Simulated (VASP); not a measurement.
VASP runs on MnAs (space group P6_3/mmc) share one base input (LDA (Ceperley-Alder, Perdew-Zunger), plane waves, VASP's LDA PAW potentials (set 64)) and change the settings named in each case.

### KPOINTS
```
Regular mesh
0
G
8 8 5
```

**POSCAR**
```
MnAs
1
    3.8100630000     0.0000000000     0.0000000000
   -1.9050310000     3.2996110000     0.0000000000
    0.0000000000     0.0000000000     5.8116910000
Mn As
2 2
Direct
  0.0000000000   0.0000000000   0.0000000000
  0.0000000000   0.0000000000   0.5000000000
  0.6666670000   0.3333330000   0.7500000000
  0.3333330000   0.6666670000   0.2500000000
```

**INCAR**
```
SYSTEM  =  MnAs
PREC  =  Accurate; ENCUT  =  300; LREAL  =  F
LASPH  =  T
EDIFF  =  1E-6; NELM  =  100; ALGO  =  Normal
LMAXMIX  =  4
ISMEAR  =  -1; SIGMA  =  0.136
ISPIN  =  2
ISIF  =  2
LWAVE  =  F; LCHARG  =  F; LORBIT  =  11
```

POTCAR, in this order: Mn_pv As (LDA.64 set). Program: vasp_std. The INCAR's line for the spin-polarised start is left out here.

```tsv
change	E(σ→0) (eV/atom)	pressure (GPa)	moment (μB)	−TS (eV)
base run	-7.6188	-17.11	6.27	-0.1852
SIGMA = 0.8	-7.5571	[?]	[?]	[?]
GGA = PS, IVDW = 12, POTCAR Mn_pv As (PBE.64 set)	-7.7947	[?]	[?]	[?]
GGA_COMPAT = .FALSE., ISPIN removed, LNONCOLLINEAR = .TRUE., LSORBIT = .TRUE., another spin-polarised start, program vasp_ncl	-7.6331	-17.10	-	-0.1856
KPOINTS 8×8×5 Γ-centred mesh shifted by (0, 0, 0.5)	-7.6203	-17.10	6.27	-0.1781
GGA_COMPAT = .FALSE., ISPIN removed, LNONCOLLINEAR = .TRUE., another spin-polarised start, program vasp_ncl	-7.6191	-17.09	-	-0.1852
ENCUT = 390	-7.6156	-17.32	6.27	-0.1853
```

Question: Some entries are withheld; supply them.

Answer: 
- SIGMA = 0.8, pressure (GPa): -16.97
- SIGMA = 0.8, moment (μB): 0.00
- SIGMA = 0.8, −TS (eV): -9.8597
- GGA = PS, IVDW = 12, POTCAR Mn_pv As (PBE.64 set), pressure (GPa): -14.51
- GGA = PS, IVDW = 12, POTCAR Mn_pv As (PBE.64 set), moment (μB): 6.71
- GGA = PS, IVDW = 12, POTCAR Mn_pv As (PBE.64 set), −TS (eV): -0.1519

Energies of different potentials or functionals have different zeros.  The run has a spin-polarised start. The base run's pressure lies +0.21 GPa from that at 390 eV (Pulay error).

Left out are runs that ran out of time, are held back, or changed the cell or the kind of run, fixed moments of cells without a moment, rows past the twelfth, gaps on odd meshes, pressures of charged cells and columns that move by less than the noise.

The structure comes from a computed database's MnAs entry; how it stands against other phases isn't given here. The cell was not relaxed at this level, its lattice was scaled by up to 2.5 %.
